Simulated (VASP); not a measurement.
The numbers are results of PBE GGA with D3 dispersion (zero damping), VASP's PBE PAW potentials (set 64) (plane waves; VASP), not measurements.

VASP ran on this input.

File POSCAR:
```
ZrSe2
1
    1.8913146427    -3.2758532842     0.0000000000
    1.8913146427     3.2758532842     0.0000000000
    0.0000000000     0.0000000000     6.1843672225
Zr Se
1 2
Direct
  0.0000000000   0.0000000000   0.0000000000
  0.3333330000   0.6666670000   0.2560475988
  0.6666670000   0.3333330000   0.7439524012
```

### INCAR
```
SYSTEM = ZrSe2
PREC = Accurate
ENCUT = 520
EDIFF = 1E-7
NELM = 100
ALGO = Normal
LREAL = .FALSE.
LASPH = .TRUE.
ISMEAR = 0
SIGMA = 0.05
GGA = PE
IVDW = 11
LMAXMIX = 4
LWAVE = .FALSE.
LCHARG = .FALSE.
ISIF = 4
IBRION = 2
NSW = 30
EDIFFG = -0.01
```

**KPOINTS**
```
Automatic
0
Gamma
  7 7 4
0 0 0
```

POTCAR, in this order: Zr_sv Se (PBE.64 set). Program: vasp_std.

The run wrote:

**OUTCAR**
```
 ion  position               nearest neighbor table
   1  0.000  0.000  0.000-   2 2.70   3 2.70   3 2.70   2 2.70   3 2.70   2 2.70
   2  0.333  0.667  0.256-   1 2.70   1 2.70   1 2.70
   3  0.667  0.333  0.744-   1 2.70   1 2.70   1 2.70
  LATTYP: Found a hexagonal cell.
 ALAT       =     3.7826294845
 C/A-ratio  =     1.6349386710
 Subroutine PRICEL returns:
 Original cell was already a primitive cell.
 Subroutine GETGRP returns: Found 12 space group operations
The static configuration has the point symmetry D_3d.
The dynamic configuration has the point symmetry D_3d.
 Subroutine INISYM returns: Found 12 space group operations
 Subroutine IBZKPT returns following result:
 Found     28 irreducible k-points:

 Following reciprocal coordinates:
            Coordinates               Weight
  0.000000  0.000000  0.000000      1.000000
  0.142857  0.000000  0.000000      6.000000
  0.285714  0.000000  0.000000      6.000000
  0.428571  0.000000  0.000000      6.000000
  0.142857  0.142857  0.000000      6.000000
  0.285714  0.142857  0.000000     12.000000
  0.428571  0.142857  0.000000      6.000000
  0.285714  0.285714  0.000000      6.000000
  0.000000  0.000000  0.250000      2.000000
  0.142857  0.000000  0.250000      6.000000
  0.000000  0.142857  0.250000      6.000000
  0.285714  0.000000  0.250000      6.000000
  0.000000  0.285714  0.250000      6.000000
  0.428571  0.000000  0.250000      6.000000
  0.000000  0.428571  0.250000      6.000000
  0.142857  0.142857  0.250000     12.000000
  0.285714  0.142857  0.250000     12.000000
 -0.142857  0.428571  0.250000     12.000000
  0.428571  0.142857  0.250000     12.000000
  0.285714  0.285714  0.250000     12.000000
  0.000000  0.000000  0.500000      1.000000
  0.142857  0.000000  0.500000      6.000000
  0.285714  0.000000  0.500000      6.000000
  0.428571  0.000000  0.500000      6.000000
  0.142857  0.142857  0.500000      6.000000
  0.285714  0.142857  0.500000     12.000000
  0.428571  0.142857  0.500000      6.000000
  0.285714  0.285714  0.500000      6.000000
   k-points           NKPTS =     28   k-points in BZ     NKDIM =     28   number of bands    NBANDS=     16
   number of dos      NEDOS =    301   number of ions     NIONS =      3
   total plane-waves  NPLWV =  37632
   dimension x,y,z NGX =    28 NGY =   28 NGZ =   48
   dimension x,y,z NGXF=    56 NGYF=   56 NGZF=   96
   ions per type =               1   2
   PREC   = accura    normal or accurate (medium, high low for compatibility)
   ISTART =      0    job   : 0-new  1-cont  2-samecut
   ICHARG =      2    charge: 1-file 2-atom 10-const
   ISPIN  =      1    spin polarized calculation?
   LNONCOLLINEAR =      F non collinear calculations
   LSORBIT =      F    spin-orbit coupling
   INIWAV =      1    electr: 0-lowe 1-rand  2-diag
   ENCUT  =  520.0 eV  38.22 Ry    6.18 a.u.   7.03  7.03 11.50*2*pi/ulx,y,z
   NELM   =    100;   NELMIN=  2; NELMDL= -5     # of ELM steps
   EDIFF  = 0.1E-06   stopping-criterion for ELM
   LREAL  =      F    real-space projection
   NLSPLINE    = F    spline interpolate recip. space projectors
   LMAXMIX     =    4 max onsite mixed and CHGCAR
   VOSKOWN=      0    Vosko Wilk Nusair interpolation
   EDIFFG = -.1E-01   stopping-criterion for IOM
   NSW    =     30    number of steps for IOM
   NBLOCK =      1;   KBLOCK =     30    inner block; outer block
   IBRION =      2    ionic relax: 0-MD 1-quasi-New 2-CG
   NFREE  =      1    steps in history (QN), initial steepest desc. (CG)
   ISIF   =      4    stress and relaxation
   ISYM   =      2    0-nonsym 1-usesym 2-fastsym
   TEIN   =    0.0    initial temperature
   TEBEG  =    0.0;   TEEND  =   0.0 temperature during run
...
```

### OSZICAR
```
       N       E                     dE             d eps       ncg     rms          rms(c)
DAV:   1     0.176919454455E+03    0.17692E+03   -0.11825E+04   896   0.137E+03
DAV:   2    -0.111056057918E+02   -0.18803E+03   -0.18595E+03  1200   0.303E+02
DAV:   3    -0.209763057171E+02   -0.98707E+01   -0.96970E+01  1576   0.650E+01
DAV:   4    -0.211841297790E+02   -0.20782E+00   -0.20776E+00  1192   0.828E+00
DAV:   5    -0.211880650324E+02   -0.39353E-02   -0.39351E-02  1400   0.888E-01    0.134E+01
DAV:   6    -0.196225894013E+02    0.15655E+01   -0.77207E+00  1104   0.145E+01    0.550E+00
DAV:   7    -0.195649420633E+02    0.57647E-01   -0.49555E-01  1160   0.420E+00    0.258E+00
DAV:   8    -0.195634922782E+02    0.14498E-02   -0.94240E-02  1280   0.194E+00    0.529E-01
DAV:   9    -0.195649212953E+02   -0.14290E-02   -0.91596E-03  1216   0.750E-01    0.220E-01
DAV:  10    -0.195651974584E+02   -0.27616E-03   -0.91165E-04  1424   0.254E-01    0.753E-02
DAV:  11    -0.195651840265E+02    0.13432E-04   -0.46237E-05  1120   0.478E-02    0.242E-02
DAV:  12    -0.195651970865E+02   -0.13060E-04   -0.32538E-05  1112   0.378E-02    0.759E-03
DAV:  13    -0.195651982464E+02   -0.11600E-05   -0.13187E-06  1248   0.736E-03    0.281E-03
DAV:  14    -0.195651984634E+02   -0.21692E-06   -0.75973E-07  1144   0.553E-03    0.559E-04
DAV:  15    -0.195651984758E+02   -0.12456E-07   -0.51493E-08   840   0.143E-03
   1 F= -.20314384E+02 E0= -.20314384E+02  d E =-.203144E+02
       N       E                     dE             d eps       ncg     rms          rms(c)
DAV:   1    -0.195654359638E+02   -0.23750E-03   -0.41144E-03   896   0.520E-01    0.436E-02
DAV:   2    -0.195653736919E+02    0.62272E-04   -0.26285E-04  1120   0.977E-02    0.227E-02
DAV:   3    -0.195653636696E+02    0.10022E-04   -0.23164E-05  1128   0.333E-02    0.996E-03
DAV:   4    -0.195653614384E+02    0.22312E-05   -0.57138E-06  1240   0.178E-02    0.346E-03
DAV:   5    -0.195653614832E+02   -0.44875E-07   -0.57937E-07  1016   0.489E-03
   2 F= -.20314415E+02 E0= -.20314415E+02  d E =-.304265E-04
```

OUTCAR:
```
------------------------ aborting loop because EDIFF is reached ----------------------------------------
 Edisp (eV)   -0.74905
  FORCE on cell =-STRESS in cart. coord.  units (eV):
  Direction    XX          YY          ZZ          XY          YZ          ZX
  --------------------------------------------------------------------------------------
  Total      -0.03965    -0.03965    -0.01245     0.00000    -0.00000     0.00000
  in kB      -0.82902    -0.82902    -0.26033     0.00000    -0.00000     0.00000
  external pressure =       -0.64 kB  Pullay stress =        0.00 kB
  volume of cell :       76.63
      direct lattice vectors                 reciprocal lattice vectors
     1.890685183 -3.274763027 -0.000000000     0.264454392 -0.152682804 -0.000000000
     1.890685183  3.274763027  0.000000000     0.264454392  0.152682804  0.000000000
     0.000000000 -0.000000000  6.188485794     0.000000000 -0.000000000  0.161590417
  FREE ENERGIE OF THE ION-ELECTRON SYSTEM (eV)
  ---------------------------------------------------
  free  energy   TOTEN  =       -20.3144147531 eV

  energy  without entropy=      -20.3144147338  energy(sigma->0) =      -20.31441474

 reached required accuracy - stopping structural energy minimisation
```
(Selected blocks of OUTCAR.)

File CONTCAR:
```
ZrSe2
   1.00000000000000
     1.8906851825489870   -3.2747630268007430   -0.0000000000000000
     1.8906851825489870    3.2747630268007430    0.0000000000000000
     0.0000000000000000   -0.0000000000000000    6.1884857943445306
  Zr              Se
     1     2
Direct
     1.0000000000000000    1.0000000000000000    0.0000000000000000
     0.3333330000000032    0.6666669999999968    0.2560823282164102
     0.6666669999999968    0.3333330000000032    0.7439176717835898
```

OUTCAR:
```
 val. band max:        4.3702067728   @ k =   0.0000   0.0000   0.0000

 cond. band min:       4.6947205001   @ k =   0.4286   0.0000   0.5000


 Fermi energy:         4.5261089385

 k-point     1 :       0.0000    0.0000    0.0000
  band No.  band energies     occupation
      1     -45.1439      2.00000
      2     -23.1870      2.00000
      3     -23.0759      2.00000
      4     -23.0759      2.00000
      5      -8.8581      2.00000
      6      -7.6136      2.00000
      7      -0.3846      2.00000
      8       1.7472      2.00000
      9       1.7472      2.00000
     10       4.3465      2.00000
     11       4.3465      2.00000
     12       4.3702      1.99999
     13       5.4233      0.00000
     14       5.4233      0.00000
     15       5.8104      0.00000
     16       8.5370      0.00000

 k-point     2 :       0.1429    0.0000    0.0000
  band No.  band energies     occupation
      1     -45.1416      2.00000
      2     -23.1787      2.00000
      3     -23.1115      2.00000
      4     -23.0836      2.00000
      5      -8.6784      2.00000
      6      -7.6264      2.00000
      7      -0.1055      2.00000
      8       1.4816      2.00000
      9       1.8418      2.00000
     10       2.9780      2.00000
     11       3.7579      2.00000
     12       4.2408      2.00000
     13       5.4136      0.00000
     14       6.0162      0.00000
     15       6.1504      0.00000
     16       8.1995      0.00000

 k-point     3 :       0.2857    0.0000    0.0000
  band No.  band energies     occupation
      1     -45.1363      2.00000
      2     -23.1912      2.00000
      3     -23.1591      2.00000
      4     -23.1008      2.00000
      5      -8.2420      2.00000
      6      -7.6515      2.00000
      7       0.5532      2.00000
      8       1.0652      2.00000
      9       1.3852      2.00000
     10       1.9716      2.00000
     11       3.1813      2.00000
     12       3.3781      2.00000
     13       5.0876      0.00000
...
```

The compound is ZrSe2 in the 1T layered structure. This run relaxes it. Symmetry was kept, so distortions that lower it aren't found.
